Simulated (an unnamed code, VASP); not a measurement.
# Rh (100): VASP beside the unnamed code, part 2 of 2

One calculation is typed for both programs; each brings its own data sets. How far apart do they land?  Valence electrons are named where the data sets of a main pair hold unlike numbers.

VASP 6.6.1 and the unnamed code.

So far: The starting structure; the unnamed code: single point, PBEsol; VASP: single point, PBEsol.

**4. Differences**

Known differences besides the potentials themselves: the data sets hold 119 valence electrons in the unnamed code (on its default PAW (the set named soft_2) files) and 63 in VASP; the cutoff is 420 eV in the unnamed code and 350 eV in VASP (PREC = Normal); the unnamed code makes its cores anew for this functional, VASP keeps those of its PBE data sets; VASP leaves aspherical gradient terms in its spheres out (LASPH is not set), the unnamed code keeps them. Total energies have different zeros and are not compared.

The two programs side by side:

| quantity | unnamed code | VASP | difference |
| --- | --- | --- | --- |
| work function, lower of the two faces (eV) | 5.14 | 5.07 | +0.07 |
| work function, higher of the two faces (eV) | 5.15 | 5.09 | +0.06 |

Forces (eV/Å; atoms numbered as in POSCAR):

| atom | unnamed code x, y, z | VASP x, y, z |
| --- | --- | --- |
| Rh1 | 0.000, 0.000, 0.828 | 0.000, 0.000, 0.876 |
| Rh2 | 0.000, 0.000, -0.543 | 0.000, 0.000, -0.539 |
| Rh3 | 0.000, 0.000, -0.081 | 0.000, 0.000, -0.084 |
| Rh4 | 0.000, 0.000, 0.000 | 0.000, 0.000, 0.000 |
| Rh5 | 0.000, 0.000, 0.081 | 0.000, 0.000, 0.084 |
| Rh6 | 0.000, 0.000, 0.543 | 0.000, 0.000, 0.539 |
| Rh7 | 0.000, 0.000, -0.828 | 0.000, 0.000, -0.876 |

The forces differ by 15 meV/Å r.m.s., which is 4.8 % of the r.m.s. force of 0.319 eV/Å (both taken over all components). VASP's log warns that it found no field-free region in the vacuum, so its work functions are uncertain. Where the cell holds vacuum, a pressure given here is an average over it and none of the material.

**5. What the set-up changes**

Further runs change the set-up of one program: the unnamed code's method, potentials or start, or VASP's data sets, cutoff or form of LDA. The table gives the unnamed code less VASP for each quantity, since a change that brings one quantity closer may part another.

| run | r.m.s. force difference (meV/Å) | work function, lower of the two faces (eV) | work function, higher of the two faces (eV) |
| --- | --- | --- | --- |
| as above | 15 | 0.074 | 0.058 |
| cores kept as stored | 16 | 0.074 | 0.058 |
| unnamed code's larger PAW set (cutoff 640 eV) | 16 | 0.067 | 0.052 |
| norm-conserving potentials (cutoff 1197 eV) | 21 | 0.076 | 0.058 |

Wall times of the further runs, in the table's order: the unnamed code 5.9 s, the unnamed code 7 s and the unnamed code 13 s, on 4 threads of Arm Neoverse V1, shared host.

**6. The unnamed code: single point, PBE**

With cell and atoms fixed, the geometry can't cause a difference; cores, projectors, grids and the points listed under the comparison can.

Input file input.yaml:

```yaml
crystal:
  lattice:
    - [2.6870057685, 0.0, 0.0]
    - [0.0, 2.6870057685, 0.0]
    - [0.0, 0.0, 29.4]
  atoms:
    - { symbol: Rh, position: [0.0, 0.0, 0.306122449] }
    - { symbol: Rh, position: [0.5, 0.5, 0.3707482993] }
    - { symbol: Rh, position: [0.0, 0.0, 0.4353741497] }
    - { symbol: Rh, position: [0.5, 0.5, 0.5] }
    - { symbol: Rh, position: [0.0, 0.0, 0.5646258503] }
    - { symbol: Rh, position: [0.5, 0.5, 0.6292517007] }
    - { symbol: Rh, position: [0.0, 0.0, 0.693877551] }
hamiltonian:
  xc: pbe
  pseudopotentials: { kind: paw }
kpoints:
  mp_grid: { grid: [9, 9, 1] }
scf:
  occupations: { method: methfessel_paxton, width: 0.1 }
  n_extra_bands: 5
efield:
  axis: 3
  dipole_correction: true
  ramp_width: 0.04
output:
  forces: true
  eigenvalues: true
  write_density: true
  write_potential: true
  elf: true
  volumetric_format: npy
```

The run is started by

```console
$ dft run input.yaml --threads 4 --pin off --max-ram 9216MiB --backend cpu --events-out ev --progress --plain --runs-dir out
```

Numbers of over 12 decimals in the logs are rounded to 6 here.

The log of the run:

```text
[...]
Crystal: 7 atoms, lattice volume = 212.268 Å³
Basis set: ecut = 420 eV, 4199 PW (Γ), exchange–correlation on 36×36×400 points (8 copies of the dense FFT grid, shifted against one another)
Bands: 65, of which v1, the nominal top of the filled ones, is band 60 counted from 1 (59 counted from 0)
Symmetry: 8 space group operations
k-points: 15 of 81
[...]
k-point 0: bands = [... 56 lower, 6.6961, 7.0184, 7.1667, 7.1667, 7.3660, 7.7089, 7.8691, 7.8691, ... 1 higher]
  k-point 1: bands = [... 56 lower, 6.5561, 6.7973, 6.8570, 7.0451, 7.2365, 7.3489, 7.5699, 7.6336, ... 1 higher]
  k-point 2: bands = [... 56 lower, 6.5304, 6.5695, 6.6365, 6.6762, 7.1217, 7.3040, 7.3205, 7.6673, ... 1 higher]
  k-point 14: bands = [... 56 lower, 7.9336, 8.1915, 8.2039, 8.2163, 8.2347, 8.6508, 8.6915, 10.7099, ... 1 higher]
[key lines of the parts left out:]
SCF converged after 9 iterations
Free energy (F): -44817.957547 eV
Fermi energy:    7.390120 eV
Dipole field:    D = 0.000003 V/Å  (p = 0.000004 e·Å, saw-weighted, corrected)
Work function:   Φ+ = 5.0474 eV   Φ− = 5.0475 eV
```

Elapsed: 8.2 s, on 4 threads of Arm Neoverse V1, shared host; peak memory 0.68 GiB; 32 s of CPU time.

For the work function top, step 4 gave 5.14 eV; this run, with PBE and another cell, gives 5.05 eV.

**7. VASP: single point, PBE**

The same cell, functional, mesh and smearing now go to VASP, with its own data sets.

Input file INCAR:

```
SYSTEM = Rh
PREC = Normal
ENCUT = 350
EDIFF = 1E-06
NELM = 120
ISMEAR = 1
SIGMA = 0.1
LREAL = .FALSE.
ALGO = Normal
GGA = PE
NBANDS = 39
LORBIT = 11
LWAVE = .FALSE.
LCHARG = .FALSE.
KPAR = 4
IDIPOL = 3
LDIPOL = .TRUE.
DIPOL = 0.5 0.5 0.5
LVHAR = .TRUE.
LVACPOTAV = .TRUE.
```

Input file POSCAR:

```
Rh
1.0
    2.6870057685      0.0000000000      0.0000000000
    0.0000000000      2.6870057685      0.0000000000
    0.0000000000      0.0000000000     29.4000000000
Rh
7
Direct
    0.0000000000      0.0000000000      0.3061224490
    0.5000000000      0.5000000000      0.3707482993
    0.0000000000      0.0000000000      0.4353741497
    0.5000000000      0.5000000000      0.5000000000
    0.0000000000      0.0000000000      0.5646258503
    0.5000000000      0.5000000000      0.6292517007
    0.0000000000      0.0000000000      0.6938775510
```

Input file KPOINTS:

```
Automatic mesh
0
Gamma
9 9 1
0 0 0
```

The projector-augmented-wave data sets are Rh (PBE family, release 64).

The run is started by

```console
$ mpirun -np 4 vasp_std
```

The log of the run:

```text
[banner, memory and clock lines left out]
running    4 mpi-ranks, on    1 nodes
[...]
LDA part: xc-table for (Slater+PW92), standard interpolation
 POSCAR, INCAR and KPOINTS ok, starting setup
[...]
entering main loop
       N       E                     dE             d eps       ncg     rms          rms(c)
DAV:   1     0.329327627579E+03    0.32933E+03   -0.23543E+04  1177   0.103E+03
DAV:   2    -0.349694377475E+02   -0.36430E+03   -0.33846E+03  1361   0.266E+02
DAV:   3    -0.515142499645E+02   -0.16545E+02   -0.15415E+02  1589   0.531E+01
DAV:   4    -0.521388250117E+02   -0.62458E+00   -0.60789E+00  1461   0.100E+01
[...]
DAV:  28    -0.486644562244E+02   -0.28934E-05   -0.25727E-07   708   0.236E-03    0.593E-04
DAV:  29    -0.486644575365E+02   -0.13120E-05   -0.65065E-08   613   0.110E-03    0.140E-03
DAV:  30    -0.486644584868E+02   -0.95028E-06   -0.36850E-08   606   0.886E-04
 [... a notice as in an earlier step ...]

   1 F= -.48664458E+02 E0= -.48661832E+02  d E =-.788050E-02
```

Hardware: 4 MPI ranks of Intel Xeon Platinum 8488C (Sapphire Rapids), shared host.

Parts of OUTCAR (step 7):

```text
  Total       -0.9156536     -0.9156536     -0.3985696      0.0000000      0.0000000     -0.0000000
  in kB       -6.9112604     -6.9112604     -3.0083628      0.0000000      0.0000000     -0.0000000
  external PRESSURE =      -5.6102945 kB  Pullay stress =       0.0000000 kB

 POSITION                                       TOTAL-FORCE (eV/Angst)
 -----------------------------------------------------------------------------------
      0.00000      0.00000      9.00000        -0.000000     -0.000000      0.377838
      1.34350      1.34350     10.90000        -0.000000      0.000000     -0.528554
      0.00000      0.00000     12.80000         0.000000     -0.000000     -0.084633
      1.34350      1.34350     14.70000        -0.000000     -0.000000      0.000000
      0.00000      0.00000     16.60000        -0.000000     -0.000000      0.084633
      1.34350      1.34350     18.50000         0.000000      0.000000      0.528554
      0.00000      0.00000     20.40000        -0.000000     -0.000000     -0.377838
 -----------------------------------------------------------------------------------
    total drift:                                0.000000      0.000000      0.000000

  FREE ENERGIE OF THE ION-ELECTRON SYSTEM (eV)
  ---------------------------------------------------
  free  energy   TOTEN  =       -48.6644584868 eV

  energy  without entropy=      -48.6565779879  energy(sigma->0) =      -48.66183165

[... 1 part as in an earlier step ...]

[... 2 further parts left out ...]
[key lines of the parts left out:]
E-fermi :   2.5567
```

**8. Side by side**

What differs besides the data sets and the points named for the pairs above, as far as they apply: the data sets hold 119 valence electrons in the unnamed code (on its default PAW (the set named soft_2) files) and 63 in VASP. Total energies have different zeros and are not compared.

Both answers:

| quantity | unnamed code | VASP | difference |
| --- | --- | --- | --- |
| work function, lower of the two faces (eV) | 5.05 | 5.04 | +0.01 |
| work function, higher of the two faces (eV) | 5.05 | 5.04 | +0.01 |

Forces (eV/Å; atoms numbered as in POSCAR):

| atom | unnamed code x, y, z | VASP x, y, z |
| --- | --- | --- |
| Rh1 | 0.000, 0.000, 0.326 | 0.000, 0.000, 0.378 |
| Rh2 | 0.000, 0.000, -0.536 | 0.000, 0.000, -0.529 |
| Rh3 | 0.000, 0.000, -0.080 | 0.000, 0.000, -0.085 |
| Rh4 | 0.000, 0.000, 0.000 | 0.000, 0.000, 0.000 |
| Rh5 | 0.000, 0.000, 0.080 | 0.000, 0.000, 0.085 |
| Rh6 | 0.000, 0.000, 0.536 | 0.000, 0.000, 0.529 |
| Rh7 | 0.000, 0.000, -0.326 | 0.000, 0.000, -0.378 |

The forces differ by 16 meV/Å r.m.s., which is 8.0 % of the r.m.s. force of 0.202 eV/Å (both taken over all components). VASP's log warns that it found no field-free region in the vacuum, so its work functions are uncertain. Where the cell holds vacuum, a pressure given here is an average over it and none of the material.

**9. Other set-ups**

Further runs change the set-up of one program: the unnamed code's method, potentials or start, or VASP's data sets, cutoff or form of LDA. The table gives the unnamed code less VASP for each quantity, since a change that brings one quantity closer may part another.

| run | r.m.s. force difference (meV/Å) | work function, lower of the two faces (eV) | work function, higher of the two faces (eV) |
| --- | --- | --- | --- |
| as above | 16 | 0.010 | 0.010 |
| unnamed code's larger PAW set (cutoff 640 eV) | 16 | 0.0098 | 0.0099 |
| norm-conserving potentials (cutoff 1197 eV) | 17 | 0.011 | 0.011 |

Wall times of the further runs, in the table's order: the unnamed code 11 s and the unnamed code 23 s, on 4 threads of Arm Neoverse V1, shared host.

**10. The unnamed code: single point, PBEsol, spin-orbit coupling**

A single point takes one fixed geometry, so differences don't come from the geometry; what else differs is listed under the comparison.

input.yaml, the sections that differ from step 6:

```yaml
hamiltonian:
  xc: pbesol
  pseudopotentials: { kind: paw_fr }
magnetization:
  noncollinear: true
  spin_orbit: true
scf:
  occupations: { method: methfessel_paxton, width: 0.1 }
  n_extra_bands: 10
output:
  forces: true
  eigenvalues: true
# crystal, kpoints, efield: as in step 6
```

The run is started by

```console
$ dft run input.yaml --threads 4 --pin off --max-ram 9216MiB --backend cpu --events-out ev --progress --plain --runs-dir out
```

The log of the run:

```text
[...]
non-collinear run that drives no moment, with spin-orbit: no starting moment large enough to seed its density (crystal.atoms[].spin), no starting occupations that ask for one, no magnetisation constraint and no magnetic field, so the semilocal B_xc is pinned to zero
Crystal: 7 atoms, lattice volume = 212.268 Å³
[...]
k-point 1: bands = [... 115 lower, 6.6758, 6.7066, 6.7066, 6.9298, 6.9298, 7.0697, 7.0697, 7.2370, ... 6 higher]
  k-point 2: bands = [... 115 lower, 6.4677, 6.5218, 6.5218, 6.5800, 6.5800, 6.9899, 6.9899, 7.1586, ... 6 higher]
  k-point 14: bands = [... 115 lower, 8.0726, 8.0943, 8.0943, 8.1187, 8.1187, 8.1286, 8.1286, 8.5283, ... 6 higher]
[key lines of the parts left out:]
SCF converged after 11 iterations
Magnetization: |M| = 0.0000 μB,  M = (+0.0000, +0.0000, +0.0000) μB
Free energy (F): -44380.978339 eV
Fermi energy:    7.273334 eV
Dipole field:    D = 0.000004 V/Å  (p = 0.000005 e·Å, saw-weighted, corrected)
Work function:   Φ+ = 5.1563 eV   Φ− = 5.1565 eV
```

The job ended after 54 s (4 threads; peak memory 2.4 GiB).

**11. VASP: single point, PBEsol, spin-orbit coupling**

The same cell, functional, mesh and smearing now go to VASP, with its own data sets.

INCAR: that of step 7 with these lines changed.

```diff
@@ -9,4 +9,10 @@
 ALGO = Normal
-GGA = PE
-NBANDS = 39
+GGA = PS
+LNONCOLLINEAR = .TRUE.
+MAGMOM = 0 0 0 0 0 0 0 0 0 0 0 0 0 0 0 0 0 0 0 0 0
+NBANDS = 78
+GGA_COMPAT = .FALSE.
+LASPH = .TRUE.
+LSORBIT = .TRUE.
+LMAXMIX = 4
 LORBIT = 11
```

POSCAR is that of step 7.

KPOINTS is that of step 7.

The run is started by

```console
$ mpirun -np 4 vasp_ncl
```

The log of the run:

```text
[banner, memory and clock lines left out]
running    4 mpi-ranks, on    1 nodes
[...]
[... a notice as in an earlier step ...]

 LDA part: xc-table for (Slater+PW92), standard interpolation
 POSCAR, INCAR and KPOINTS ok, starting setup
[...]
entering main loop
       N       E                     dE             d eps       ncg     rms          rms(c)
DAV:   1     0.329433942917E+03    0.32943E+03   -0.23722E+04  2372   0.105E+03
DAV:   2    -0.378198394739E+02   -0.36725E+03   -0.34475E+03  2606   0.271E+02
DAV:   3    -0.576547417547E+02   -0.19835E+02   -0.17873E+02  3138   0.563E+01
DAV:   4    -0.588860939072E+02   -0.12314E+01   -0.11496E+01  3084   0.118E+01
[...]
DAV:  28    -0.546533696772E+02   -0.34431E-05   -0.84516E-08  1300   0.127E-03    0.121E-03
DAV:  29    -0.546533713821E+02   -0.17050E-05   -0.59380E-08  1268   0.886E-04    0.165E-03
DAV:  30    -0.546533722884E+02   -0.90627E-06   -0.19832E-08  1224   0.613E-04
 [... a notice as in an earlier step ...]

   1 F= -.54653372E+02 E0= -.54650850E+02  d E =-.756719E-02  mag=    -0.0000    -0.0000    -0.0000
```

OUTCAR, selected parts (step 11):

```text
  Total       -7.0799251     -7.0799251     -5.8155025      0.0000000      0.0000000     -0.0000000
  in kB      -53.4385567    -53.4385567    -43.8948231      0.0000000      0.0000000     -0.0000000
  external PRESSURE =     -50.2573122 kB  Pullay stress =       0.0000000 kB

 POSITION                                       TOTAL-FORCE (eV/Angst)
 -----------------------------------------------------------------------------------
      0.00000      0.00000      9.00000        -0.000000     -0.000000      0.859063
      1.34350      1.34350     10.90000        -0.000000      0.000000     -0.530542
      0.00000      0.00000     12.80000        -0.000000     -0.000000     -0.084012
      1.34350      1.34350     14.70000         0.000000     -0.000000      0.000000
      0.00000      0.00000     16.60000         0.000000     -0.000000      0.084012
      1.34350      1.34350     18.50000         0.000000      0.000000      0.530542
      0.00000      0.00000     20.40000         0.000000     -0.000000     -0.859063
 -----------------------------------------------------------------------------------
    total drift:                                0.000000      0.000000      0.000000

  FREE ENERGIE OF THE ION-ELECTRON SYSTEM (eV)
  ---------------------------------------------------
  free  energy   TOTEN  =       -54.6533722884 eV

  energy  without entropy=      -54.6458051002  energy(sigma->0) =      -54.65084989

 magnetization (x)
# of ion       s       p       d       tot
------------------------------------------
    1        0.000   0.000   0.000   0.000
    2        0.000   0.000   0.000   0.000
    3        0.000   0.000   0.000   0.000
    4        0.000  -0.000   0.000   0.000
    5        0.000   0.000   0.000   0.000
    6        0.000   0.000   0.000   0.000
    7        0.000   0.000   0.000   0.000
--------------------------------------------------
tot          0.000   0.000   0.000   0.000

 magnetization (y)
# of ion       s       p       d       tot
------------------------------------------
    1        0.000   0.000   0.000   0.000
    2        0.000   0.000   0.000   0.000
    3        0.000   0.000  -0.000  -0.000
    4        0.000  -0.000   0.000   0.000
    5        0.000   0.000  -0.000  -0.000
    6        0.000   0.000   0.000   0.000
    7        0.000   0.000   0.000   0.000
--------------------------------------------------
tot          0.000   0.000  -0.000  -0.000

 magnetization (z)
# of ion       s       p       d       tot
------------------------------------------
    1        0.000   0.000   0.000   0.000
    2        0.000   0.000   0.000   0.000
    3        0.000  -0.000  -0.000  -0.000
    4       -0.000   0.000   0.000  -0.000
    5        0.000   0.000  -0.000  -0.000
    6       -0.000   0.000  -0.000  -0.000
    7        0.000   0.000   0.000   0.000
--------------------------------------------------
tot          0.000   0.000  -0.000   0.000

[... 1 part as in an earlier step ...]

[... 2 further parts left out ...]
[key lines of the parts left out:]
E-fermi :   2.4375
```

**12. Differences**

What differs besides the data sets and the points named for the pairs above, as far as they apply: spin-orbit coupling enters by fully relativistic files in the unnamed code and inside the spheres in VASP; the data sets hold 119 valence electrons in the unnamed code (on its fully relativistic PAW (standard-fr) files) and 63 in VASP. Total energies have different zeros and are not compared.

Compared:

| quantity | unnamed code | VASP | difference |
| --- | --- | --- | --- |
| work function, lower of the two faces (eV) | 5.16 | 5.15 | +0.01 |
| work function, higher of the two faces (eV) | 5.16 | 5.15 | +0.01 |

Forces (eV/Å; atoms numbered as in POSCAR):

| atom | unnamed code x, y, z | VASP x, y, z |
| --- | --- | --- |
| Rh1 | 0.000, 0.000, 0.808 | 0.000, 0.000, 0.859 |
| Rh2 | 0.000, 0.000, -0.535 | 0.000, 0.000, -0.531 |
| Rh3 | 0.000, 0.000, -0.082 | 0.000, 0.000, -0.084 |
| Rh4 | 0.000, 0.000, 0.000 | 0.000, 0.000, 0.000 |
| Rh5 | 0.000, 0.000, 0.082 | 0.000, 0.000, 0.084 |
| Rh6 | 0.000, 0.000, 0.535 | 0.000, 0.000, 0.531 |
| Rh7 | 0.000, 0.000, -0.808 | 0.000, 0.000, -0.859 |

The forces differ by 16 meV/Å r.m.s., which is 5.1 % of the r.m.s. force of 0.313 eV/Å (both taken over all components). VASP's log warns that it found no field-free region in the vacuum, so its work functions are uncertain. Where the cell holds vacuum, a pressure given here is an average over it and none of the material.

**13. What the set-up changes**

Further runs change the set-up of one program: the unnamed code's method, potentials or start, or VASP's data sets, cutoff or form of LDA. The table gives the unnamed code less VASP for each quantity, since a change that brings one quantity closer may part another.

| run | r.m.s. force difference (meV/Å) | work function, lower of the two faces (eV) | work function, higher of the two faces (eV) |
| --- | --- | --- | --- |
| as above | 16 | 0.0068 | 0.0070 |
| cores kept as stored | 17 | 0.0068 | 0.0068 |
| unnamed code's larger PAW set (cutoff 640 eV) | 16 | 0.0064 | 0.0064 |

Wall times of the further runs, in the table's order: the unnamed code 54 s and the unnamed code 2.2 min, on 4 threads of Arm Neoverse V1, shared host.

**14. What came out**

| Item | Value |
| --- | --- |
| r.m.s. force difference (single point, PBEsol) | 4.8 % of the r.m.s. force |
| r.m.s. force difference (single point, PBE) | 8.0 % of the r.m.s. force |
| r.m.s. force difference (single point, PBEsol, spin-orbit coupling) | 5.1 % of the r.m.s. force |

In words: The r.m.s. force difference is 8.0 % of the r.m.s. force (single point, PBE), beyond the 3 % picked in this series as the mark of a large difference. The data sets hold unlike numbers of valence electrons (119 in the unnamed code and 63 in VASP), so part of the differences may come from the potentials. Single point, PBEsol, norm-conserving potentials (cutoff 1197 eV): r.m.s. force difference goes from 15 to 21 meV/Å. For single point, PBE, no further run moves any of the tabulated differences by more than a quarter of its size. For single point, PBEsol, spin-orbit coupling, no further run moves any of the tabulated differences by more than a quarter of its size. 2 further pairs of this series are not shown here. How closely two codes agree says nothing of how well the functional describes the real material.

[Lines on the potential files, build, host, timing and source positions are cut from VASP's logs without a mark.]

[Logs are printed without paths, hosts, clocks, repeated set-up lines and the standing remarks that a program may print on its own settings, such as how far it seeks lower states.]

[Hosts, paths, dates, database ids (printed as entryN), source tags and the programs' standing remarks are cut or masked in the printed files.]

[VASP runs that did not converge can be left out without a line of their own.]
